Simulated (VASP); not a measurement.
Given:

```xyz
5
Lattice="4.0130 0.0000 0.0000 0.0000 4.0130 0.0000 0.0000 0.0000 4.1103" Properties=species:S:1:pos:R:3 pbc="T T T"
K      2.0065     2.0065     2.0549
Nb     0.0000     0.0000     0.0613
O      2.0065     0.0000     4.0040
O      0.0000     2.0065     4.0040
O      0.0000     0.0000     1.9386
```

Method: PBE GGA, VASP's PBE PAW potentials (set 64) (plane waves; VASP). Settings: 400 eV cut-off, 8×8×8 Γ-centred mesh, Gaussian smearing of 0.010 eV, potentials K_sv Nb_sv O.

At this cut-off the stress carries a Pulay error, which pulls relaxed volumes low. Energy and stress use the plane-wave basis of the starting cell.

**Question.** The ions, cell shape and volume are relaxed. Predict the relaxed structure.

**Answer.** 
```xyz
5
Lattice="3.9782 0.0000 0.0000 0.0000 3.9782 0.0000 0.0000 0.0000 4.0846" Properties=species:S:1:pos:R:3 pbc="T T T"
K      1.9891     1.9891     2.0383
Nb     0.0000     0.0000     0.0631
O      1.9891     0.0000     3.9818
O      0.0000     1.9891     3.9818
O      0.0000     0.0000     1.9226
```
Space group P4mm (99), at a tolerance of 0.03 Å.

**Question.** How do energy and volume change from the first to the last step?

**Answer.** The energy (σ→0) changes by -5.3 meV/atom and the volume by -2.3 %, in 12 ionic steps.

```csv
step,E(σ→0) (eV),max force (eV/Å),pressure (GPa),volume (Å³)
1,-38.9313,0.383,-5.09,66.19
2,-38.8788,1.088,9.45,62.24
3,-38.9575,0.087,-0.15,64.71
4,-38.9575,0.095,-0.05,64.68
5,-38.9577,0.076,0.11,64.57
6,-38.9580,0.020,0.04,64.62
7,-38.9580,0.020,0.05,64.62
8,-38.9580,0.020,0.05,64.62
9,-38.9580,0.017,-0.05,64.65
10,-38.9580,0.016,-0.08,64.66
11,-38.9580,0.013,-0.09,64.66
12,-38.9580,0.007,-0.06,64.64
```

The structure comes from a computed database's KNbO3 entry (P4mm); how it stands against other phases isn't given here. This run relaxes it. Symmetry was kept, so distortions that lower it aren't found. The run is one of a series of settings (EDIFFG = -0.01, IBRION = 2, ISIF = 3, NSW = 50 against the base run), some of them coarse on purpose.
